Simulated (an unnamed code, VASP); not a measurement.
# Cross-check of Al62NO92 (amorphous Al2O3) between VASP and the unnamed code, part 2 of 2

Wanted: the spread between two codes on one cell, functional and k mesh. Of the first pair: The structure shown is the start of the unnamed-code relaxation below; VASP solves that cell, so the two are compared at the walk's first step.

VASP 6.6.1 and the unnamed code.

So far. Step 3 (VASP: single point, PBE, start cell, pair 1): The run ends at a pressure of -1.76 GPa, with forces up to 0.93 eV/Å.

## Step 4: Side by side

Known differences besides the potentials themselves: VASP starts from the moments at which the unnamed code ended; the cutoff is 420 eV in the unnamed code and 520 eV in VASP (PREC = Accurate, projectors in real space). Total energies have different zeros and are not compared.

Forces on 9 of the 155 atoms, those with the largest forces and the largest differences (eV/Å; atoms numbered as in POSCAR):

| atom | unnamed code x, y, z | VASP x, y, z |
| --- | --- | --- |
| Al1 | 0.117, 0.011, 0.032 | 0.140, -0.008, 0.058 |
| Al6 | -0.004, -0.028, 0.003 | -0.025, 0.001, -0.016 |
| Al7 | -0.289, 0.297, -0.443 | -0.288, 0.314, -0.462 |
| Al18 | 0.290, 0.505, 0.446 | 0.260, 0.496, 0.476 |
| Al25 | -0.559, 0.080, -0.430 | -0.566, 0.082, -0.412 |
| Al36 | 0.149, -0.714, 0.596 | 0.142, -0.708, 0.586 |
| Al48 | -0.154, -0.118, 0.565 | -0.164, -0.110, 0.597 |
| O92 | 0.230, -0.138, 0.446 | 0.236, -0.130, 0.458 |
| N155 | 0.095, 0.241, -0.555 | 0.100, 0.244, -0.559 |

The forces differ by 10 meV/Å r.m.s., which is 9.9 % of the r.m.s. force of 0.104 eV/Å (both taken over all components). Moments aren't recorded for both runs of this pair, so they may hold unlike magnetic states.

## Step 5: unnamed code: relaxation, PBE

This run makes the geometry at which the two programs are then compared.

The structure compared here is the end of the unnamed-code relaxation.

This is the run of step 2 again, met here at its other cell.

## Step 6: VASP: single point, PBE, relaxed atoms in a fixed cell, pair 2

The same cell, functional, mesh and smearing now go to VASP, with its own data sets.

INCAR

```
SYSTEM = Al62NO92
PREC = Accurate
ENCUT = 520
EDIFF = 1E-06
NELM = 200
ISMEAR = -1
SIGMA = 0.025
LREAL = Auto
ALGO = Normal
GGA = PE
NBANDS = 480
ISPIN = 2
MAGMOM = -0 0 -0 -0 0 0 0 -0 0 -0 0 0 0 -0 0 -0 -0 -0 0 0 -0 0 -0 -0 -0 0 -0 0 -0 -0 -0 0 0 0 -0 -0 0 -0 -0 -0 0 0 0 -0 -0 0 -0 -0 0 -0 -0 0 0 0 -0 0 0 0 -0 0 0 -0 0.02 0 0 0 -0 0 0 0 0 0 -0 -0 0 0 0 -0 0 0 0 0 0 0 0 0 -0 0 0 0 0 0 0 0 -0 0 0 -0 0 0 0 0 0 0 -0 0 0 0.02 0 0 0 0 -0 0 -0 0 0 0 -0 0 0 -0 0 -0 -0 0 0 0.01 0 0.02 0 0 0 -0 0 0 0 0.13 0 0 0 0 0 0 0 0 0 -0 0 0 0 0 0 0 0.5
LORBIT = 11
LWAVE = .FALSE.
LCHARG = .FALSE.
ISIF = 2
LASPH = .TRUE.
GGA_COMPAT = .FALSE.
```

POSCAR

```
Al62NO92
1.0
   12.4819000000      0.0000000000      0.0000000000
    0.0000000000     12.4819000000      0.0000000000
    0.0000000000      0.0000000000     12.4819000000
Al O N
62 92 1
Direct
    0.3057000000      0.6708600000      0.0175400000
    0.8563800000      0.9268800000      0.4655500000
[... 4 atom lines left out ...]
    0.9418800000      0.8454200000      0.9009600000
[... 2 atom lines left out ...]
    0.8241900000      0.2228900000      0.2324200000
    0.4296200000      0.9260500000      0.2594000000
[... 1 atom line left out ...]
    0.1903600000      0.0633200000      0.1867200000
[... 4 atom lines left out ...]
    0.9423100000      0.0247700000      0.1625800000
[... 1 atom line left out ...]
    0.7893400000      0.8781800000      0.7378700000
[... 4 atom lines left out ...]
    0.7414500000      0.9301400000      0.0168400000
[... 9 atom lines left out ...]
    0.6441900000      0.0583400000      0.3202500000
    0.8386900000      0.8112500000      0.2390700000
[... 1 atom line left out ...]
    0.6799300000      0.1722700000      0.0786100000
    0.0222300000      0.1268800000      0.3876100000
[... 4 atom lines left out ...]
    0.7727100000      0.5813700000      0.1643900000
[... 3 atom lines left out ...]
    0.9991100000      0.6906600000      0.1103400000
[... 1 atom line left out ...]
    0.6686900000      0.8228200000      0.4109400000
[... 1 atom line left out ...]
    0.6502400000      0.0893300000      0.8468300000
[... 2 atom lines left out ...]
    0.6074600000      0.7785200000      0.1706100000
[... 1 atom line left out ...]
    0.0755700000      0.0344500000      0.9632900000
[... 2 atom lines left out ...]
    0.0691000000      0.8630700000      0.2968100000
[... 1 atom line left out ...]
    0.4891300000      0.8357800000      0.9853500000
[... 2 atom lines left out ...]
    0.5596700000      0.9725100000      0.2531000000
[... 3 atom lines left out ...]
    0.7709900000      0.2750400000      0.3545600000
[... 5 atom lines left out ...]
    0.8000900000      0.2613600000      0.0954400000
    0.6475000000      0.6450700000      0.1207600000
[... 3 atom lines left out ...]
    0.8051600000      0.8891400000      0.8971500000
[... 4 atom lines left out ...]
    0.0696300000      0.9771000000      0.2103100000
[... 1 atom line left out ...]
    0.8730600000      0.6832300000      0.1859600000
[... 4 atom lines left out ...]
    0.9293700000      0.8600100000      0.3395400000
[... 4 atom lines left out ...]
    0.1955200000      0.0188600000      0.0404100000
[... 1 atom line left out ...]
    0.9329600000      0.1338600000      0.2655400000
[... 5 atom lines left out ...]
    0.7921700000      0.7872400000      0.4824500000
    0.9718500000      0.0235500000      0.4746800000
[... 1 atom line left out ...]
    0.7136100000      0.1256900000      0.2122000000
[... 7 atom lines left out ...]
    0.4719600000      0.7832700000      0.2223600000
    0.0697400000      0.9194600000      0.8792200000
[... 1 atom line left out ...]
    0.5694400000      0.2341100000      0.0258400000
[... 8 atom lines left out ...]
    0.7015100000      0.7902200000      0.2748200000
[... 1 atom line left out ...]
    0.9626100000      0.0656700000      0.0334000000
[... 2 atom lines left out ...]
    0.6932000000      0.0620100000      0.9837700000
    0.0902300000      0.7425900000      0.2191500000
[... 3 atom lines left out ...]
    0.9663800000      0.7953600000      0.0262700000
[... 1 atom line left out ...]
    0.9199000000      0.7996300000      0.7677500000
[... 2 atom lines left out ...]
    0.7281400000      0.9673600000      0.4008000000
    0.6224900000      0.8490000000      0.0472300000
[... 10 atom lines left out ...]
    0.8309500000      0.9232100000      0.1398000000
```

KPOINTS

```
Automatic mesh
0
Gamma
1 1 1
0 0 0
```

The projector-augmented-wave data sets are Al, O and N (PBE family, release 64).

Launch:

```console
$ export OMP_NUM_THREADS=3
$ mpirun -np 1 vasp_gam
```

Numbers of over 12 decimals in the logs are rounded to 6 here.

Output:

```text
[... set-up lines as in an earlier step ...]
 entering main loop
       N       E                     dE             d eps       ncg     rms          rms(c)
DAV:   1     0.635670870515E+04    0.63567E+04   -0.42558E+05  1960   0.150E+03
DAV:   2    -0.690059330206E+03   -0.70468E+04   -0.67954E+04  2376   0.355E+02
DAV:   3    -0.129615302420E+04   -0.60609E+03   -0.60145E+03  2248   0.110E+02
DAV:   4    -0.130833236029E+04   -0.12179E+02   -0.12125E+02  2280   0.171E+01
[...]
DAV:  17    -0.113639523073E+04   -0.90198E-05   -0.81519E-05  2296   0.247E-02    0.179E-02
DAV:  18    -0.113639523019E+04    0.53710E-06   -0.52858E-05  2232   0.174E-02    0.110E-02
DAV:  19    -0.113639522926E+04    0.93471E-06   -0.90128E-06  2264   0.721E-03
   1 F= -.11363952E+04 E0= -.11363952E+04  d E =-.239455E-05  mag=     1.0000
```

From OUTCAR (step 6):

```text
  Total      -31.3640432    -22.7033377    -15.4726144      2.4043852     -8.5974246    -10.9242309
[...]
15        0.341   0.424   0.000   0.765
   16        0.332   0.410   0.000   0.742
   17        0.343   0.421   0.000   0.764
   18        0.354   0.430   0.000   0.784
   19        0.317   0.387   0.000   0.705
   20        0.304   0.363   0.000   0.667
   21        0.337   0.407   0.000   0.744
   22        0.344   0.433   0.000   0.778
   23        0.342   0.417   0.000   0.759
   24        0.344   0.429   0.000   0.773
   25        0.342   0.410   0.000   0.752
   26        0.303   0.383   0.000   0.686
   27        0.346   0.435   0.000   0.781
   28        0.341   0.424   0.000   0.765
[...]
--------------------------------------------------
tot        164.363 360.226   0.000 524.589

 magnetization (x)
# of ion       s       p       d       tot
------------------------------------------
    1       -0.000  -0.000   0.000  -0.000
    2        0.000   0.000   0.000   0.000
    3       -0.000  -0.000   0.000  -0.000
    4       -0.000  -0.000   0.000  -0.000
    5        0.000   0.000   0.000   0.000
    6        0.000   0.000   0.000   0.000
    7       -0.000   0.000   0.000   0.000
    8       -0.000  -0.000   0.000  -0.000
    9        0.000   0.000   0.000   0.000
   10       -0.000  -0.000   0.000  -0.000
   11        0.000   0.000   0.000   0.000
   12        0.000   0.000   0.000   0.000
   13        0.000   0.000   0.000   0.000
[...]
--------------------------------------------------
tot          0.013   0.685   0.000   0.698

[... 1 part as in an earlier step ...]

[... 1 further part left out ...]
[key lines of the parts left out:]
E-fermi :   3.1431
```

The run ends at a pressure of -1.91 GPa, with forces up to 0.053 eV/Å.

## Step 7: Comparison

What differs besides the data sets and the points named for the pairs above, as far as they apply: site moments are counted in spheres of each program's own size. Total energies have different zeros and are not compared.

Both answers:

| quantity | unnamed code | VASP | difference |
| --- | --- | --- | --- |
| total moment (μB) | 1.00 | 1.00 | 0.00 |
| moment on N155 (μB) | 0.50 | 0.48 | +0.02 |
| moment on O138 (μB) | 0.13 | 0.14 | -0.01 |

The largest component of a force difference here is 30 meV/Å.

## Step 8: Outcome

```yaml
r_m_s_force_difference_single_point_pbe_start_cell_pair_1: 10 meV/Å
difference_in_total_moment_single_point_pbe_relaxed_atoms_in_a_fixed_cell_pair_2: 0 μB
r_m_s_force_difference_single_point_pbe_relaxed_atoms_in_a_fixed_cell_pair_2: 10 meV/Å
```

The r.m.s. force difference is 10 meV/Å (single point, PBE, relaxed atoms in a fixed cell, pair 2), within the 12 meV/Å picked in this series as the mark of a large difference. How closely two codes agree says nothing of how well the functional describes the real material.

[Lines on the potential files, build, host, timing and source positions are cut from VASP's logs without a mark.]

[Logs are printed without paths, hosts, clocks, repeated set-up lines and the standing remarks that a program may print on its own settings, such as how far it seeks lower states.]

[Hosts, paths, dates, database ids (printed as entryN), source tags and the programs' standing remarks are cut or masked in the printed files.]

[VASP runs that did not converge can be left out without a line of their own.]
